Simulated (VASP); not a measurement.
VASP ran on this input.

### INCAR
```
SYSTEM = K2S
PREC = Accurate
ENCUT = 400
EDIFF = 1E-6
NELM = 100
ALGO = Normal
LREAL = .FALSE.
LASPH = .TRUE.
ISMEAR = 0
SIGMA = 0.05
GGA = PE
LWAVE = .FALSE.
LCHARG = .FALSE.
ISIF = 2
IBRION = 2
NSW = 40
EDIFFG = 0.01
```

### POSCAR
```
K2S
1
    0.0000000000     3.7050000000     3.7050000000
    3.7050000000     0.0000000000     3.7050000000
    3.7050000000     3.7050000000     0.0000000000
K S
2 1
Direct
  0.2405533063   0.2594466937   0.2729419703
  0.7500000000   0.7500000000   0.7500000000
  0.0000000000   0.0000000000   0.0000000000
```

KPOINTS:
```
Automatic mesh
0
Gamma
4 4 4
0 0 0
```

POTCAR, in this order: K_sv S (PBE.64 set). Program: vasp_std.

**Question.** One choice in this input is risky. Which, and does it do harm here?

**Answer.** The risk: EDIFFG is positive. Here it does no harm: the run (PBE GGA, plane waves, VASP's PBE PAW potentials (set 64)) converges to the same energy and pressure as with the safe setting.
**OSZICAR**
```
       N       E                     dE             d eps       ncg     rms          rms(c)
DAV:   1     0.131343563501E+03    0.13134E+03   -0.98318E+03  1152   0.106E+03
DAV:   2    -0.107746704925E+01   -0.13242E+03   -0.12970E+03  1368   0.302E+02
DAV:   3    -0.106514469207E+02   -0.95740E+01   -0.95563E+01  2224   0.643E+01
DAV:   4    -0.108438390508E+02   -0.19239E+00   -0.19236E+00  1592   0.864E+00
DAV:   5    -0.108517634592E+02   -0.79244E-02   -0.79244E-02  1944   0.115E+00    0.530E+00
DAV:   6    -0.946539961037E+01    0.13864E+01   -0.42033E+00  1392   0.873E+00    0.469E+00
DAV:   7    -0.938477964431E+01    0.80620E-01   -0.11261E+00  1400   0.391E+00    0.370E+00
DAV:   8    -0.940286801445E+01   -0.18088E-01   -0.23964E-01  1240   0.214E+00    0.535E-01
DAV:   9    -0.939668533654E+01    0.61827E-02   -0.71969E-02  1536   0.924E-01    0.493E-01
DAV:  10    -0.940186518299E+01   -0.51798E-02   -0.77240E-03  1168   0.406E-01    0.799E-02
DAV:  11    -0.940211804884E+01   -0.25287E-03   -0.23617E-03  1576   0.177E-01    0.338E-02
DAV:  12    -0.940235566871E+01   -0.23762E-03   -0.79649E-04  1168   0.106E-01    0.464E-02
DAV:  13    -0.940235064595E+01    0.50228E-05   -0.79522E-05  1672   0.309E-02    0.207E-02
DAV:  14    -0.940234990884E+01    0.73711E-06   -0.99781E-06  1048   0.117E-02
   1 F= -.94023499E+01 E0= -.94023499E+01  d E =-.940235E+01
       N       E                     dE             d eps       ncg     rms          rms(c)
DAV:   1    -0.940489597507E+01   -0.25453E-02   -0.38865E-01  1152   0.429E+00    0.178E-01
DAV:   2    -0.940591191246E+01   -0.10159E-02   -0.11213E-02  1576   0.918E-01    0.764E-02
DAV:   3    -0.940590703807E+01    0.48744E-05   -0.41190E-04  1896   0.114E-01    0.565E-02
DAV:   4    -0.940589598349E+01    0.11055E-04   -0.46184E-05  1616   0.482E-02    0.272E-02
DAV:   5    -0.940589635183E+01   -0.36835E-06   -0.10647E-05  1536   0.238E-02    0.489E-03
DAV:   6    -0.940589654934E+01   -0.19751E-06   -0.73212E-07  1080   0.630E-03
   2 F= -.94058965E+01 E0= -.94058965E+01  d E =-.354664E-02
       N       E                     dE             d eps       ncg     rms          rms(c)
DAV:   1    -0.940440430008E+01    0.14921E-02   -0.35025E+00  1152   0.129E+01    0.536E-01
DAV:   2    -0.941351831204E+01   -0.91140E-02   -0.10058E-01  1576   0.276E+00    0.228E-01
DAV:   3    -0.941347190538E+01    0.46407E-04   -0.36379E-03  1912   0.343E-01    0.169E-01
DAV:   4    -0.941337280437E+01    0.99101E-04   -0.41304E-04  1624   0.145E-01    0.813E-02
DAV:   5    -0.941337620924E+01   -0.34049E-05   -0.95250E-05  1536   0.715E-02    0.151E-02
DAV:   6    -0.941337827433E+01   -0.20651E-05   -0.86033E-06  1832   0.189E-02    0.115E-02
DAV:   7    -0.941337807863E+01    0.19571E-06   -0.12722E-06  1176   0.106E-02
   3 F= -.94133781E+01 E0= -.94133781E+01  d E =-.110282E-01
```

The compound is K2S in the antifluorite structure. In the starting cell atoms are displaced from their ideal sites.
